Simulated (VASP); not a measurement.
# ZnPb with AM05: from relaxation to properties, part 2 of 4

What structure does ZnPb take at this level, and what are its properties? The cell is invented: it takes the structure of a Materials Project entry for MgCd (space group 166 there), with all of its atoms replaced by other elements, volume scaled by an estimate. It may not be a known or stable phase.

VASP 6.6.1, plane waves and PAW; the level of theory is named at each step.

Still holding for the runs below: The k-mesh is coarse for a metal.

So far. Step 2 (Full relaxation (AM05)): It ends with forces that vanish by symmetry and a pressure of 0.02 GPa. The relaxed cell has a = 3.476, c = 13.321 Å (conventional setting).

**3. Second relaxation**

Level of this step: AM05; plane waves and PAW (Pb_d, Zn); invented cell (VASP).

The basis stayed that of the start cell while the cell moved. A rerun from the cell reached resets it; the error of the finite cutoff stays.

Input file INCAR:

```
SYSTEM = ZnPb
PREC = Accurate
ENCUT = 400
EDIFF = 1E-06
NELM = 100
ISMEAR = 1
SIGMA = 0.2
LREAL = .FALSE.
ALGO = Normal
GGA = AM
LORBIT = 11
LWAVE = .FALSE.
LCHARG = .FALSE.
IBRION = 2
NSW = 60
ISIF = 3
EDIFFG = -0.01
```

Input file POSCAR:

```
ZnPb
1.0
    1.7380827909      1.0034822552      4.4403882906
   -1.7380827909      1.0034822552      4.4403882906
    0.0000000000     -2.0069645103      4.4403882906
Pb Zn
1 1
Direct
    0.0000000000      0.0000000000      0.0000000000
    0.5000000000      0.5000000000      0.5000000000
```

Input file KPOINTS:

```
Automatic mesh
0
Gamma
8 8 8
0 0 0
```

PAW data sets: Pb_d and Zn (PBE family, release 64).

Launch:

```bash
$ mpirun -np 1 vasp_std
```

The program printed:

```text
[banner, memory and clock lines left out]
running    1 mpi-ranks, on    1 nodes
 distrk:  each k-point on    1 cores,    1 groups
 distr:  one band on    1 cores,    1 groups

 POSCAR found type information on POSCAR PbZn
 POSCAR found :  2 types and       2 ions
 [... a notice as in an earlier step ...]

 LDA part: xc-table for (Slater+PW92), standard interpolation
 POSCAR, INCAR and KPOINTS ok, starting setup
 FFT: planning ... GRIDC
 FFT: planning ... GRID_SOFT
 FFT: planning ... GRID
 WAVECAR not read
 entering main loop
       N       E                     dE             d eps       ncg     rms          rms(c)
DAV:   1     0.171853194214E+03    0.17185E+03   -0.11566E+04  2210   0.169E+03
DAV:   2     0.425185661991E+01   -0.16760E+03   -0.16559E+03  2220   0.360E+02
DAV:   3    -0.461493921886E+01   -0.88668E+01   -0.88258E+01  2763   0.986E+01
DAV:   4    -0.476141772266E+01   -0.14648E+00   -0.14645E+00  2570   0.135E+01
DAV:   5    -0.476693931407E+01   -0.55216E-02   -0.55214E-02  2921   0.242E+00    0.199E+00
DAV:   6    -0.464837001616E+01    0.11857E+00   -0.66058E-01  2455   0.139E+01    0.165E+00
DAV:   7    -0.464038052028E+01    0.79895E-02   -0.46639E-02  2459   0.315E+00    0.764E-01
DAV:   8    -0.463708935779E+01    0.32912E-02   -0.66558E-03  2851   0.117E+00    0.112E-01
DAV:   9    -0.463700677612E+01    0.82582E-04   -0.74119E-04  3144   0.430E-01    0.276E-02
DAV:  10    -0.463700034082E+01    0.64353E-05   -0.12603E-04  2464   0.143E-01    0.114E-02
DAV:  11    -0.463699975123E+01    0.58959E-06   -0.16632E-05  3283   0.570E-02    0.351E-03
DAV:  12    -0.463699989521E+01   -0.14398E-06   -0.16509E-06  1754   0.164E-02
   1 F= -.46369999E+01 E0= -.46377165E+01  d E =-.463700E+01
 curvature:   0.00 expect dE= 0.000E+00 dE for cont linesearch  0.000E+00
 trial: gam= 0.00000 g(F)=  0.149E-58 g(S)=  0.500E-03 ort = 0.000E+00 (trialstep = 0.100E+01)
 search vector abs. value=  0.500E-03
 bond charge predicted
       N       E                     dE             d eps       ncg     rms          rms(c)
DAV:   1    -0.464715268690E+01   -0.10153E-01   -0.22869E-01  2342   0.889E+00    0.627E-01
DAV:   2    -0.463859845448E+01    0.85542E-02   -0.30571E-02  2339   0.357E+00    0.225E-01
DAV:   3    -0.463742455056E+01    0.11739E-02   -0.23746E-03  3055   0.844E-01    0.917E-02
DAV:   4    -0.463724663876E+01    0.17791E-03   -0.25480E-04  3482   0.251E-01    0.348E-02
DAV:   5    -0.463721946334E+01    0.27175E-04   -0.48775E-05  3126   0.109E-01    0.402E-03
DAV:   6    -0.463721993831E+01   -0.47496E-06   -0.88519E-06  2543   0.388E-02
   2 F= -.46372199E+01 E0= -.46379242E+01  d E =-.220043E-03
[...]
3 F= -.46372038E+01 E0= -.46379025E+01  d E =-.203872E-03
[...]
4 F= -.46372146E+01 E0= -.46379159E+01  d E =-.214702E-03
[...]
5 F= -.46372186E+01 E0= -.46379215E+01  d E =-.218711E-03
[...]
6 F= -.46372196E+01 E0= -.46379231E+01  d E =-.219736E-03
[...]
7 F= -.46372679E+01 E0= -.46379474E+01  d E =-.482351E-04
 trial-energy change:   -0.000048  1 .order   -0.000047   -0.000057   -0.000037
 step:   2.8468(harm=  2.8468)  dis= 0.00000  next Energy=    -4.637300 (dE=-0.799E-04)
 bond charge predicted
       N       E                     dE             d eps       ncg     rms          rms(c)
DAV:   1    -0.463832139530E+01   -0.10531E-02   -0.34816E-02  2643   0.197E+00    0.192E-01
DAV:   2    -0.463760658348E+01    0.71481E-03   -0.14340E-03  2529   0.679E-01    0.109E-01
DAV:   3    -0.463728940910E+01    0.31717E-03   -0.52830E-04  2956   0.362E-01    0.244E-02
DAV:   4    -0.463728134454E+01    0.80646E-05   -0.77509E-05  2997   0.102E-01    0.850E-03
DAV:   5    -0.463728012709E+01    0.12174E-05   -0.94566E-06  2801   0.409E-02    0.268E-03
DAV:   6    -0.463728006924E+01    0.57853E-07   -0.85111E-07  1223   0.149E-02
   8 F= -.46372801E+01 E0= -.46379061E+01  d E =-.604379E-04
 curvature:  -1.57 expect dE=-0.165E-04 dE for cont linesearch -0.104E-04
 trial: gam= 0.00000 g(F)=  0.257E-58 g(S)=  0.105E-04 ort =-0.203E-04 (trialstep = 0.138E+01)
 search vector abs. value=  0.105E-04
 reached required accuracy - stopping structural energy minimisation
```

The job ended after 4.7 min (1 MPI rank of AMD EPYC 7R43, shared host; peak memory 0.18 GiB).

OUTCAR, selected parts (step 3):

```text
  LATTYP: Found a trigonal (rhomboedric) cell.
 ALAT       =     4.8728797026
 COS(alpha) =     0.7455517111

The static configuration has the point symmetry D_3d.

 Found     65 irreducible k-points:

   dimension x,y,z NGX =    32 NGY =   32 NGZ =   32
   dimension x,y,z NGXF=    64 NGYF=   64 NGZF=   64

   ENCUT  =  400.0 eV  29.40 Ry    5.42 a.u.   7.95  7.95  7.95*2*pi/ulx,y,z

   NELECT =      26.0000    total number of electrons

 E-fermi :   5.5566

 k-point     1 :       0.0000    0.0000    0.0000
  band No.  band energies     occupation
    ...
      9      -1.7212      2.00000
     10      -1.6591      2.00000
     11      -1.6591      2.00000
     12       3.2265      2.00000
     13       4.0012      2.00000
     14      11.2670      0.00000
     15      11.2670      0.00000
     16      14.7679      0.00000
     17      14.9232      0.00000

 k-point     2 :       0.1250    0.0000    0.0000
  band No.  band energies     occupation
    ...
      9      -1.7003      2.00000
     10      -1.6951      2.00000
     11      -1.6698      2.00000
     12       3.1263      2.00000
     13       4.5931      2.00000
     14       9.1083     -0.00000
     15      10.8113      0.00000
     16      13.1266      0.00000
     17      13.8734      0.00000

  Total       -0.0130971     -0.0130971      0.0096376     -0.0000000      0.0000000      0.0000000
  in kB       -0.4495880     -0.4495878      0.3308324     -0.0000000      0.0000000      0.0000000
  external PRESSURE =      -0.1894478 kB  Pullay stress =       0.0000000 kB

  energy-cutoff  :      400.00
  volume of cell :       46.67
      direct lattice vectors                 reciprocal lattice vectors
     1.744306573  1.007075554  4.428274091     0.286646859  0.165495693  0.075273871
    -1.744306573  1.007075554  4.428274091    -0.286646859  0.165495693  0.075273871
    -0.000000000 -2.014151108  4.428274091     0.000000000 -0.330991386  0.075273871

 POSITION                                       TOTAL-FORCE (eV/Angst)
 -----------------------------------------------------------------------------------
     -0.00000     -2.01415      4.42827         0.000000      0.000000     -0.000000
     -0.00000      0.00000      6.64241        -0.000000     -0.000000      0.000000
 -----------------------------------------------------------------------------------
    total drift:                               -0.000000      0.000000      0.000000

  FREE ENERGIE OF THE ION-ELECTRON SYSTEM (eV)
  ---------------------------------------------------
  free  energy   TOTEN  =        -4.6372800692 eV

  energy  without entropy=       -4.6391582184  energy(sigma->0) =       -4.63790612

 total charge
# of ion       s       p       d       tot
------------------------------------------
    1        1.362   0.828   9.816  12.006
    2        0.652   0.284   9.730  10.666
--------------------------------------------------
tot          2.014   1.112  19.546  22.672

[... 3 parts as in an earlier step ...]

[... 7 further parts left out ...]
```

The steps of the relaxation:

| step | energy less that of the first step (eV) | largest force (eV/Å) | pressure (GPa) | volume (Å³) |
| --- | --- | --- | --- | --- |
| 1 | 0.0000 | 0.0000 | 0.25 | 46.47 |
| 2 | -0.0002 | 0.0000 | 0.02 | 46.71 |
| 3 | -0.0002 | 0.0000 | -0.10 | 46.78 |
| 4 | -0.0002 | 0.0000 | -0.09 | 46.75 |
| 5 | -0.0002 | 0.0000 | -0.08 | 46.73 |
| 6 | -0.0002 | 0.0000 | -0.04 | 46.72 |
| 7 | -0.0003 | 0.0000 | -0.04 | 46.71 |
| 8 | -0.0003 | 0.0000 | -0.02 | 46.67 |

| conventional cell, symmetrised | before | after | change |
| --- | --- | --- | --- |
| a (Å) | 3.476 | 3.489 | +0.4 % |
| b (Å) | 3.476 | 3.489 | +0.4 % |
| c (Å) | 13.321 | 13.285 | -0.3 % |
| volume (Å³/atom) | 23.23 | 23.34 | +0.4 % |

The relaxed structure:

```xyz
2
Lattice="1.7443 1.0071 4.4283 -1.7443 1.0071 4.4283 0.0000 -2.0142 4.4283" Properties=species:S:1:pos:R:3 pbc="T T T"
Pb    0.0000    0.0000    0.0000
Zn    0.0000    0.0000    6.6424
```

This step gave:

- free energy (TOTEN): -4.637 eV
- energy at zero smearing: -4.638 eV
- Fermi energy: 5.557 eV
- pressure: -0.01894 GPa
- SCF cycles over all ionic steps: 49

It ends with forces that vanish by symmetry and a pressure of -0.02 GPa.

**4. Single point with fields (AM05)**

The relaxed cell gets a fresh self-consistent run, on a basis set for its own volume, to fix the density and to check the remaining stress.

Changes to INCAR since step 3:

```diff
@@ -12,6 +12,5 @@
 LWAVE = .FALSE.
-LCHARG = .FALSE.
-IBRION = 2
-NSW = 60
-ISIF = 3
-EDIFFG = -0.01
+LCHARG = .TRUE.
+ISIF = 2
+LELF = .TRUE.
+LVHAR = .TRUE.
```

Input file POSCAR:

```
ZnPb
1.0
    1.7443065733      1.0070755543      4.4282740905
   -1.7443065733      1.0070755543      4.4282740905
    0.0000000000     -2.0141511084      4.4282740905
Pb Zn
1 1
Direct
    0.0000000000      0.0000000000      0.0000000000
    0.5000000000      0.5000000000      0.5000000000
```

KPOINTS is that of step 3.

Launch:

```bash
$ mpirun -np 1 vasp_std
```

The program printed:

```text
[... set-up lines as in an earlier step ...]
 entering main loop
       N       E                     dE             d eps       ncg     rms          rms(c)
DAV:   1     0.169803220846E+03    0.16980E+03   -0.11626E+04  2226   0.171E+03
DAV:   2     0.403320016320E+01   -0.16577E+03   -0.16410E+03  2211   0.357E+02
DAV:   3    -0.461382998393E+01   -0.86470E+01   -0.86115E+01  2795   0.973E+01
DAV:   4    -0.476031088988E+01   -0.14648E+00   -0.14643E+00  2559   0.133E+01
DAV:   5    -0.476609951809E+01   -0.57886E-02   -0.57884E-02  2908   0.243E+00    0.198E+00
DAV:   6    -0.464879303521E+01    0.11731E+00   -0.65538E-01  2431   0.139E+01    0.164E+00
DAV:   7    -0.464098383997E+01    0.78092E-02   -0.46436E-02  2455   0.314E+00    0.759E-01
DAV:   8    -0.463775305593E+01    0.32308E-02   -0.65869E-03  2795   0.116E+00    0.111E-01
DAV:   9    -0.463767290123E+01    0.80155E-04   -0.74902E-04  3166   0.432E-01    0.277E-02
DAV:  10    -0.463766690151E+01    0.59997E-05   -0.12792E-04  2494   0.143E-01    0.114E-02
DAV:  11    -0.463766621969E+01    0.68182E-06   -0.17113E-05  3295   0.582E-02    0.352E-03
DAV:  12    -0.463766636664E+01   -0.14695E-06   -0.17203E-06  1772   0.170E-02
   1 F= -.46376664E+01 E0= -.46382928E+01  d E =0.187939E-02
```

Wall time 70 s (1 MPI rank); peak memory 0.15 GiB.

Parts of OUTCAR (step 4):

```text
  LATTYP: Found a trigonal (rhomboedric) cell.
 ALAT       =     4.8648142836
 COS(alpha) =     0.7428757136

The static configuration has the point symmetry D_3d.

 Found     65 irreducible k-points:

   ENCUT  =  400.0 eV  29.40 Ry    5.42 a.u.   7.93  7.93  7.93*2*pi/ulx,y,z

   NELECT =      26.0000    total number of electrons

 E-fermi :   5.5565

 k-point     1 :       0.0000    0.0000    0.0000
  band No.  band energies     occupation
    ...
      9      -1.7218      2.00000
     10      -1.6597      2.00000
     11      -1.6597      2.00000
     12       3.2264      2.00000
     13       4.0012      2.00000
     14      11.2670      0.00000
     15      11.2670      0.00000
     16      14.7680      0.00000
     17      14.9233      0.00000

 k-point     2 :       0.1250    0.0000    0.0000
  band No.  band energies     occupation
    ...
      9      -1.7008      2.00000
     10      -1.6956      2.00000
     11      -1.6703      2.00000
     12       3.1263      2.00000
     13       4.5930      2.00000
     14       9.1083     -0.00000
     15      10.8113      0.00000
     16      13.1266      0.00000
     17      13.8736      0.00000

  Total        0.0103517      0.0103517      0.0262583      0.0000000      0.0000000      0.0000000
  in kB        0.3553448      0.3553446      0.9013787      0.0000000      0.0000000      0.0000000
  external PRESSURE =       0.5373561 kB  Pullay stress =       0.0000000 kB

  energy-cutoff  :      400.00
  volume of cell :       46.67
      direct lattice vectors                 reciprocal lattice vectors
     1.744306573  1.007075554  4.428274091     0.286646859  0.165495693  0.075273871
    -1.744306573  1.007075554  4.428274091    -0.286646859  0.165495693  0.075273871
     0.000000000 -2.014151108  4.428274091     0.000000000 -0.330991386  0.075273871

 POSITION                                       TOTAL-FORCE (eV/Angst)
 -----------------------------------------------------------------------------------
      0.00000      0.00000      0.00000         0.000000      0.000000     -0.000000
      0.00000      0.00000      6.64241        -0.000000      0.000000      0.000000
 -----------------------------------------------------------------------------------
    total drift:                               -0.000000      0.000000      0.000000

  FREE ENERGIE OF THE ION-ELECTRON SYSTEM (eV)
  ---------------------------------------------------
  free  energy   TOTEN  =        -4.6376663666 eV

  energy  without entropy=       -4.6395457533  energy(sigma->0) =       -4.63829283

[... 5 parts as in an earlier step ...]

[... 6 further parts left out ...]
```

Numbers from this step:

```
SCF cycles          : 12
free energy (TOTEN) : -4.638 eV
Fermi energy        : 5.556 eV
pressure            : 0.05374 GPa
```

Valence electrons inside each PAW sphere by angular momentum. Sphere charges, by row:

| atom | s (e) | p (e) | d (e) | tot (e) |
| --- | --- | --- | --- | --- |
| Pb1 | 1.362 | 0.828 | 9.816 | 12.01 |
| Zn2 | 0.652 | 0.284 | 9.73 | 10.67 |

ELF in the ac plane of the cell as run, not the conventional one, at fractional y = 0.000, with atoms of Pb within 0.2 Å of it. It is the smooth field of the valence electrons, not physical close to the nuclei.

Ten even steps from '0' (0.12) to '9' (0.49), each cell a mean:
```
20496421125782
41288532123579
98789642222346
68999642222224
34566432222212
12344321122211
11222211233321
21122212345543
42222223468875
64322223479999
97532122479635
28753112359600
72875211247933
```
Columns run along a (4.9 Å), rows up along c (4.9 Å). Atoms in or near the plane, at fractional coordinates: Pb at (0.00, 0.00).

Valence density in the ac plane of the cell as run, not the conventional one, at fractional y = 0.000, with atoms of Pb within 0.2 Å of it. It is the smooth field of the valence electrons, not physical close to the nuclei.

Values in e/Å³, 13 rows by 14 columns, each cell a mean:
```
6.9 6.3 3.5 1.1 0.3 0.1 0.1 0.1 0.1 0.1 0.2 0.4 1.5 4.1
3.4 4.7 3.9 1.9 0.6 0.2 0.1 0.1 0.1 0.1 0.1 0.2 0.4 1.3
0.9 1.9 2.4 1.8 0.8 0.3 0.1 0.1 0.1 0.1 0.1 0.1 0.2 0.3
0.2 0.5 0.8 0.9 0.6 0.3 0.2 0.1 0.1 0.1 0.1 0.1 0.1 0.1
0.1 0.2 0.3 0.3 0.3 0.2 0.2 0.1 0.1 0.1 0.1 0.1 0.1 0.1
0.1 0.1 0.1 0.1 0.2 0.2 0.1 0.1 0.1 0.1 0.1 0.1 0.1 0.1
0.1 0.1 0.1 0.1 0.1 0.1 0.1 0.1 0.1 0.1 0.1 0.1 0.1 0.1
0.1 0.1 0.1 0.1 0.1 0.1 0.1 0.1 0.2 0.2 0.2 0.2 0.1 0.1
0.1 0.1 0.1 0.1 0.1 0.1 0.1 0.1 0.2 0.4 0.5 0.5 0.4 0.2
0.3 0.2 0.1 0.1 0.1 0.1 0.1 0.1 0.2 0.4 1.0 1.5 1.4 0.8
1.2 0.4 0.2 0.1 0.1 0.1 0.1 0.1 0.2 0.4 1.2 2.7 3.5 2.8
4.0 1.6 0.5 0.2 0.1 0.1 0.1 0.1 0.1 0.2 0.8 2.5 5.0 6.1
7.4 4.4 1.6 0.4 0.2 0.1 0.1 0.1 0.1 0.1 0.3 1.3 3.8 7.0
```
Columns run along a (4.9 Å), rows up along c (4.9 Å). Atoms in or near the plane, at fractional coordinates: Pb at (0.00, 0.00).

Electrostatic potential energy in the ac plane of the cell as run, not the conventional one, at fractional y = 0.000, with atoms of Pb within 0.2 Å of it. With pseudopotentials it is smooth inside the atoms' cores, unlike the true potential.

Ten even steps from '_' (-87 eV) to '@' (2 eV), each cell a mean:
```
____::**@@@@@@@@@@@@@@%%++..
::__..==%%@@@@@@@@@@@@@@%%**
##==--==##@@@@@@@@@@@@@@@@@@
@@%%####%%@@@@@@@@@@@@@@@@@@
@@@@@@@@@@@@@@@@@@@@@@@@@@@@
@@@@@@@@@@@@@@@@@@@@@@@@@@@@
@@@@@@@@@@@@@@@@@@@@@@@@@@@@
@@@@@@@@@@@@@@@@@@@@@@@@@@@@
@@@@@@@@@@@@@@@@@@@@%%%%@@@@
@@@@@@@@@@@@@@@@@@%%**++++##
**%%@@@@@@@@@@@@@@@@**--..--
..++%%@@@@@@@@@@@@@@##--____
__..++%%@@@@@@@@@@@@@@**..__
```
Columns run along a (4.9 Å; values clipped at the 3rd and 97th percentile), rows up along c (4.9 Å). Atoms in or near the plane, at fractional coordinates: Pb at (0.00, 0.00).

In this run the pressure is 0.05 GPa, small enough to go on.

(Part 2 of 4 ends here.)

[Lines on the potential files, build, host, timing and source positions are cut from VASP's logs without a mark.]

[Logs are printed without paths, hosts, clocks, repeated set-up lines and the standing remarks that a program may print on its own settings, such as how far it seeks lower states.]

[Hosts, paths, dates, database ids (printed as entryN), source tags and the programs' standing remarks are cut or masked in the printed files.]

[A measured line is paired with the nearest computed mode of its activity, which favours agreement.]

[In band tables of VASP the shares of atoms and orbitals are scaled to a sum of 1 inside the atoms' spheres.]
